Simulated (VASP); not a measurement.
Computed with PBE GGA, VASP's PBE PAW potentials (set 64) (plane waves; VASP).

Input for VASP

KPOINTS:
```
Automatic mesh
0
Gamma
8 8 1
0 0 0
```

### POSCAR
```
MgO slab of MgO/TiN
1
    2.9769200000     0.0000000000     0.0000000000
    0.0000000000     2.9769200000     0.0000000000
    0.0000000000     0.0000000000    21.3150000000
O Mg
4 4
Direct
  0.5000000000   0.0000000000   0.3487504334
  0.5000000000   0.0000000000   0.5498192429
  0.0000000000   0.5000000000   0.4501807571
  0.0000000000   0.5000000000   0.6512495666
  0.0000000000   0.5000000000   0.3509973540
  0.5000000000   0.0000000000   0.4496791803
  0.0000000000   0.5000000000   0.5503208197
  0.5000000000   0.0000000000   0.6490026460
```

INCAR:
```
SYSTEM  =  MgO slab of MgO/TiN
PREC  =  Normal; ENCUT  =  450; LREAL  =  Auto
LASPH  =  T; SYMPREC  =  1E-4
EDIFF  =  1E-6; NELM  =  100; NELMIN  =  4
ALGO  =  Normal
ISMEAR  =  0; SIGMA  =  0.05
GGA  =  PE
LWAVE  =  F; LCHARG  =  F; LORBIT  =  11
LVHAR  =  T
DIPOL  =  0.5 0.5 0.5
LDIPOL  =  T; IDIPOL  =  3
```

POTCAR, in this order: O Mg (PBE.64 set). Program: vasp_std. Read from the step before: WAVECAR.

The run wrote:

**OUTCAR**
```
 ion  position               nearest neighbor table
   1  0.500  0.000  0.349-   5 2.11   5 2.11   5 2.11   5 2.11   6 2.15
   2  0.500  0.000  0.550-   7 2.11   7 2.11   7 2.11   7 2.11   8 2.11   6 2.13
   3  0.000  0.500  0.450-   6 2.11   6 2.11   6 2.11   6 2.11   5 2.11   7 2.13
   4  0.000  0.500  0.651-   8 2.11   8 2.11   8 2.11   8 2.11   7 2.15
   5  0.000  0.500  0.351-   1 2.11   1 2.11   1 2.11   1 2.11   3 2.11   6 2.98   6 2.98   6 2.98
                             6 2.98
   6  0.500  0.000  0.450-   3 2.11   3 2.11   3 2.11   3 2.11   2 2.13   1 2.15   5 2.98   5 2.98
                             5 2.98   5 2.98   7 3.01   7 3.01   7 3.01   7 3.01
   7  0.000  0.500  0.550-   2 2.11   2 2.11   2 2.11   2 2.11   3 2.13   4 2.15   8 2.98   8 2.98
                             8 2.98   8 2.98   6 3.01   6 3.01   6 3.01   6 3.01
   8  0.500  0.000  0.649-   4 2.11   4 2.11   4 2.11   4 2.11   2 2.11   7 2.98   7 2.98   7 2.98
                             7 2.98
  LATTYP: Found a simple tetragonal cell.
 ALAT       =     2.9769200000
 C/A-ratio  =     7.1600849200
 Subroutine PRICEL returns:
 Original cell was already a primitive cell.
 Subroutine GETGRP returns: Found 16 space group operations
The static configuration has the point symmetry D_2d.
 The point group associated with its full space group is D_4h.
The dynamic configuration has the point symmetry D_2d.
 Subroutine INISYM returns: Found 16 space group operations
 Subroutine IBZKPT returns following result:
 Found     15 irreducible k-points:

 Following reciprocal coordinates:
            Coordinates               Weight
  0.000000  0.000000  0.000000      1.000000
  0.125000  0.000000  0.000000      4.000000
  0.250000  0.000000  0.000000      4.000000
  0.375000  0.000000  0.000000      4.000000
  0.500000  0.000000  0.000000      2.000000
  0.125000  0.125000  0.000000      4.000000
  0.250000  0.125000  0.000000      8.000000
  0.375000  0.125000  0.000000      8.000000
  0.500000  0.125000  0.000000      4.000000
  0.250000  0.250000  0.000000      4.000000
  0.375000  0.250000  0.000000      8.000000
  0.500000  0.250000  0.000000      4.000000
...
```

### OSZICAR
```
       N       E                     dE             d eps       ncg     rms          rms(c)
DAV:   1    -0.467102503420E+02   -0.46710E+02   -0.74485E-05   708   0.701E-02    0.154E-02
DAV:   2    -0.467102446836E+02    0.56584E-05   -0.34894E-05   823   0.529E-02    0.102E-03
DAV:   3    -0.467102450094E+02   -0.32577E-06   -0.40374E-06   693   0.131E-02    0.159E-03
DAV:   4    -0.467102449206E+02    0.88812E-07   -0.21535E-07   475   0.377E-03
   1 F= -.46710245E+02 E0= -.46710245E+02  d E =-.371794E-17
```

### OUTCAR
```
------------------------ aborting loop because EDIFF is reached ----------------------------------------
  FORCE on cell =-STRESS in cart. coord.  units (eV):
  Direction    XX          YY          ZZ          XY          YZ          ZX
  --------------------------------------------------------------------------------------
  Total       -2.7759205     -2.7759205     -0.3956731      0.0000000      0.0000000      0.0000000
  in kB      -23.5449594    -23.5449594     -3.3560421      0.0000000      0.0000000      0.0000000
  external PRESSURE =     -16.8153203 kB  Pullay stress =       0.0000000 kB
  volume of cell :      188.89
      direct lattice vectors                 reciprocal lattice vectors
     2.976920000  0.000000000  0.000000000     0.335917660  0.000000000  0.000000000
     0.000000000  2.976920000  0.000000000     0.000000000  0.335917660  0.000000000
     0.000000000  0.000000000 21.315000000     0.000000000  0.000000000  0.046915318
 POSITION                                       TOTAL-FORCE (eV/Angst)
 -----------------------------------------------------------------------------------
      1.48846      0.00000      7.43362        -0.000000      0.000000     -0.022014
      1.48846      0.00000     11.71940        -0.000000      0.000000     -0.007662
      0.00000      1.48846      9.59560        -0.000000      0.000000      0.007662
      0.00000      1.48846     13.88138        -0.000000      0.000000      0.022014
      0.00000      1.48846      7.48151        -0.000000     -0.000000      0.003916
      1.48846      0.00000      9.58491         0.000000      0.000000      0.023041
      0.00000      1.48846     11.73009        -0.000000     -0.000000     -0.023041
      1.48846      0.00000     13.83349        -0.000000      0.000000     -0.003916
 -----------------------------------------------------------------------------------
    total drift:                                0.000000      0.000000      0.000000
  FREE ENERGIE OF THE ION-ELECTRON SYSTEM (eV)
  ---------------------------------------------------
  free  energy   TOTEN  =       -46.7102449206 eV

  energy  without entropy=      -46.7102449206  energy(sigma->0) =      -46.71024492

 total charge

# of ion       s       p       d       tot
------------------------------------------
    1        1.552   3.505   0.000   5.058
    2        1.552   3.557   0.000   5.109
    3        1.552   3.557   0.000   5.109
    4        1.552   3.505   0.000   5.058
    5        0.144   0.158   0.066   0.368
    6        0.148   0.176   0.077   0.400
    7        0.148   0.176   0.077   0.400
    8        0.144   0.158   0.066   0.368
--------------------------------------------------
tot          6.792  14.793   0.285  21.871
```
(Selected blocks of OUTCAR.)

File OUTCAR:
```
 val. band max:       -1.8906676191   @ k =   0.0000   0.0000   0.0000

 cond. band min:       1.6877076862   @ k =   0.0000   0.0000   0.0000


 Fermi energy:        -1.6029922822

 k-point     1 :       0.0000    0.0000    0.0000
  band No.  band energies     occupation
      1     -18.8709      2.00000
      2     -18.3172      2.00000
      3     -17.7413      2.00000
      4     -17.5486      2.00000
      5      -5.5572      2.00000
      6      -4.5233      2.00000
      7      -3.3383      2.00000
      8      -3.0049      2.00000
      9      -3.0049      2.00000
     10      -2.5504      2.00000
     11      -2.5504      2.00000
     12      -2.3859      2.00000
     13      -2.0846      2.00000
     14      -2.0846      2.00000
     15      -1.8907      2.00000
     16      -1.8907      2.00000
     17       1.6877      0.00000
     18       2.0020      0.00000
     19       3.2449      0.00000
     20       4.0774      0.00000
     21       4.1717      0.00000

 k-point     2 :       0.1250    0.0000    0.0000
  band No.  band energies     occupation
      1     -18.7692      2.00000
      2     -18.2367      2.00000
      3     -17.6818      2.00000
      4     -17.5155      2.00000
      5      -5.4703      2.00000
      6      -4.6240      2.00000
      7      -3.6908      2.00000
      8      -3.3601      2.00000
      9      -2.9623      2.00000
     10      -2.8612      2.00000
     11      -2.6461      2.00000
     12      -2.5299      2.00000
     13      -2.4096      2.00000
     14      -2.0854      2.00000
     15      -2.0385      2.00000
     16      -1.9173      2.00000
     17       2.1164      0.00000
     18       2.2756      0.00000
     19       3.5778      0.00000
     20       4.3834      0.00000
     21       4.4823      0.00000

 k-point     3 :       0.2500    0.0000    0.0000
  band No.  band energies     occupation
      1     -18.4962      2.00000
      2     -18.0359      2.00000
      3     -17.5388      2.00000
...
```

At this cut-off the stress carries a Pulay error, which pulls relaxed volumes low.

The cell is a thin slab with vacuum, built from MgO (rock salt). Its in-plane lattice is held at 2.977 Å for the contact with TiN, not relaxed for the free slab, so a real in-plane stress remains besides the Pulay error. The printed stress is averaged over the whole cell, vacuum included.
